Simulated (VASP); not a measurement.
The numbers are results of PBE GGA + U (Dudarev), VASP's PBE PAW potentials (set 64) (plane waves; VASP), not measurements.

VASP input:

File POSCAR:
```
V2O3
1
    2.4248290000     1.3999760000     4.4125070000
   -2.4248290000     1.3999760000     4.4125070000
    0.0000000000    -2.7999510000     4.4125070000
V O
4 6
Direct
  0.3521600000   0.3521600000   0.3521600000
  0.1478400000   0.1478400000   0.1478400000
  0.6478400000   0.6478400000   0.6478400000
  0.8521600000   0.8521600000   0.8521600000
  0.5561000000   0.9439000000   0.2500000000
  0.2500000000   0.5561000000   0.9439000000
  0.9439000000   0.2500000000   0.5561000000
  0.4439000000   0.0561000000   0.7500000000
  0.7500000000   0.4439000000   0.0561000000
  0.0561000000   0.7500000000   0.4439000000
```

File KPOINTS:
```
Automatic mesh
0
Gamma
4 4 4
0 0 0
```

**INCAR**
```
ALGO = Normal
EDIFF = 1E-6
ENCUT = 400
GGA = PE
ISIF = 2
ISMEAR = 0
ISPIN = 2
LASPH = T
LCHARG = F
LDAU = T
LDAUJ = 0 0
LDAUL = 2 -1
LDAUTYPE = 2
LDAUU = 3.25 0
LMAXMIX = 4
LORBIT = 11
LREAL = F
LWAVE = F
MAGMOM = 2.0 2.0 2.0 2.0 0.0 0.0 0.0 0.0 0.0 0.0
NELM = 100
PREC = Accurate
SIGMA = 0.05
SYSTEM = V2O3
```

POTCAR, in this order: V_sv O (PBE.64 set). Program: vasp_std.

At this cut-off the stress carries a Pulay error, which pulls relaxed volumes low. The moments were started parallel, and other spin orders were not tried in this run.

Q: Estimate the energy per atom (σ→0), cell moment, pressure, band gap (on the k-mesh).

A: 
| Property | Result |
|---|---|
| energy per atom (σ→0) | -7.762 eV/atom |
| cell moment | 8.00 μB |
| band gap (on the k-mesh) | none (metal, semimetal or under 0.01 eV) |
| pressure | 446.0 kbar |

**OSZICAR**
```
...
DAV:  11    -0.776137010136E+02   -0.18423E-01   -0.11297E-02  3288   0.608E-01    0.516E-01
DAV:  12    -0.776209756214E+02   -0.72746E-02   -0.75880E-03  3472   0.467E-01    0.284E-01
DAV:  13    -0.776213722854E+02   -0.39666E-03   -0.98873E-04  3144   0.191E-01    0.781E-02
DAV:  14    -0.776213921321E+02   -0.19847E-04   -0.16068E-04  3480   0.617E-02    0.393E-02
DAV:  15    -0.776214014801E+02   -0.93480E-05   -0.16926E-05  3376   0.288E-02    0.200E-02
DAV:  16    -0.776214058393E+02   -0.43593E-05   -0.22565E-06  2288   0.997E-03    0.107E-02
DAV:  17    -0.776214066921E+02   -0.85282E-06   -0.13859E-06  2088   0.719E-03
   1 F= -.77621407E+02 E0= -.77621186E+02  d E =-.440773E-03  mag=     8.0001
```

The structure was generated: V2O3 was put into an ordered model structure, which need not be its known phase. The cell was not relaxed at this level. The k-mesh is coarse (spacing up to 0.39 per Å, 2π included), so the numbers may not be converged in it. A gapless solution with U can be a metastable orbital state.
